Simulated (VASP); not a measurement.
OSZICAR of a VASP run on Al:

**OSZICAR**
```
       N       E                     dE             d eps       ncg     rms          rms(c)
DAV:   1     0.210820615025E+02    0.21082E+02   -0.26683E+03   192   0.642E+02
DAV:   2    -0.102739681638E+02   -0.31356E+02   -0.28492E+02   312   0.869E+01
DAV:   3    -0.106506122188E+02   -0.37664E+00   -0.37357E+00   240   0.148E+01
DAV:   4    -0.106651159043E+02   -0.14504E-01   -0.14490E-01   360   0.313E+00
DAV:   5    -0.106651629430E+02   -0.47039E-04   -0.47039E-04   320   0.186E-01    0.224E+00
DAV:   6    -0.103018988898E+02    0.36326E+00   -0.17801E+00   216   0.487E+00    0.120E+00
DAV:   7    -0.102564647595E+02    0.45434E-01   -0.10116E-01   224   0.179E+00    0.572E-01
DAV:   8    -0.102413507940E+02    0.15114E-01   -0.34412E-02   272   0.846E-01    0.225E-01
DAV:   9    -0.102386506250E+02    0.27002E-02   -0.26163E-03   264   0.326E-01    0.880E-02
DAV:  10    -0.102377089937E+02    0.94163E-03   -0.12066E-03   248   0.166E-01    0.472E-02
DAV:  11    -0.102376331451E+02    0.75849E-04   -0.12479E-03   208   0.147E-01    0.262E-02
DAV:  12    -0.102379402111E+02   -0.30707E-03   -0.21536E-04   248   0.720E-02    0.126E-02
DAV:  13    -0.102380011031E+02   -0.60892E-04   -0.81343E-05   232   0.492E-02    0.695E-03
DAV:  14    -0.102380945334E+02   -0.93430E-04   -0.42964E-05   224   0.260E-02    0.424E-03
DAV:  15    -0.102381726032E+02   -0.78070E-04   -0.15280E-05   208   0.171E-02    0.209E-03
DAV:  16    -0.102383202179E+02   -0.14761E-03   -0.33018E-05   184   0.178E-02    0.813E-04
DAV:  17    -0.102383247352E+02   -0.45174E-05   -0.66570E-07   176   0.370E-03
   1 F= -.10238325E+02 E0= -.10236048E+02  d E =-.102383E+02
       N       E                     dE             d eps       ncg     rms          rms(c)
DAV:   1    -0.102396836070E+02   -0.13634E-02   -0.97998E-03   208   0.664E-01    0.268E-02
DAV:   2    -0.102396686980E+02    0.14909E-04   -0.66948E-04   248   0.167E-01    0.113E-02
DAV:   3    -0.102396688065E+02   -0.10848E-06   -0.38731E-05   216   0.453E-02    0.643E-03
DAV:   4    -0.102396692415E+02   -0.43499E-06   -0.22103E-06   152   0.141E-02
   2 F= -.10239669E+02 E0= -.10237287E+02  d E =-.134451E-02
       N       E                     dE             d eps       ncg     rms          rms(c)
DAV:   1    -0.102431369422E+02   -0.34681E-02   -0.88927E-02   240   0.199E+00    0.862E-02
DAV:   2    -0.102428655290E+02    0.27141E-03   -0.60713E-03   232   0.495E-01    0.318E-02
DAV:   3    -0.102428729839E+02   -0.74549E-05   -0.35504E-04   280   0.139E-01    0.203E-02
DAV:   4    -0.102428739795E+02   -0.99563E-06   -0.13394E-05   184   0.302E-02
   3 F= -.10242874E+02 E0= -.10240164E+02  d E =-.454924E-02
       N       E                     dE             d eps       ncg     rms          rms(c)
DAV:   1    -0.102485879358E+02   -0.57150E-02   -0.35663E-01   208   0.400E+00    0.173E-01
DAV:   2    -0.102477486117E+02    0.83932E-03   -0.18124E-02   248   0.960E-01    0.660E-02
DAV:   3    -0.102477608774E+02   -0.12266E-04   -0.12280E-03   304   0.242E-01    0.482E-02
DAV:   4    -0.102477617754E+02   -0.89805E-06   -0.79903E-05   240   0.596E-02
   4 F= -.10247762E+02 E0= -.10245488E+02  d E =-.943704E-02
       N       E                     dE             d eps       ncg     rms          rms(c)
DAV:   1    -0.102393057378E+02    0.84551E-02   -0.14078E+00   208   0.803E+00    0.306E-01
DAV:   2    -0.102392609013E+02    0.44836E-04   -0.66499E-02   248   0.192E+00    0.128E-01
DAV:   3    -0.102392569843E+02    0.39170E-05   -0.37991E-03   296   0.454E-01    0.936E-02
DAV:   4    -0.102392067621E+02    0.50222E-04   -0.27593E-04   296   0.106E-01    0.546E-02
DAV:   5    -0.102392049152E+02    0.18469E-05   -0.95135E-05   264   0.562E-02
   5 F= -.10239205E+02 E0= -.10239232E+02  d E =-.880180E-03
       N       E                     dE             d eps       ncg     rms          rms(c)
DAV:   1    -0.102486919067E+02   -0.94851E-02   -0.90646E-01   216   0.639E+00    0.266E-01
DAV:   2    -0.102481649891E+02    0.52692E-03   -0.38067E-02   224   0.146E+00    0.879E-02
DAV:   3    -0.102482564405E+02   -0.91451E-04   -0.25843E-03   304   0.370E-01    0.763E-02
DAV:   4    -0.102482756854E+02   -0.19245E-04   -0.15179E-04   216   0.837E-02    0.334E-02
DAV:   5    -0.102482784438E+02   -0.27584E-05   -0.52123E-05   240   0.448E-02
   6 F= -.10248278E+02 E0= -.10246516E+02  d E =-.995371E-02
```

Which electronic solver shows in the log?

It is blocked Davidson (ALGO = Normal, or the opening steps of other solvers). The INCAR had ALGO = Normal.

Can the final energy be trusted as converged?

The run converged. It stopped with EDIFF = 1E-5, NELM = 100, NSW = 70 and EDIFFG = -0.03 after 6 ionic steps (PBE GGA, plane waves, VASP's PBE PAW potentials (set 64)).

The cell is a three-layer slab of fcc Al with vacuum, stretched in-plane to match TiN. The cell was held fixed while the atoms relaxed, so the energies are those of strained Al.
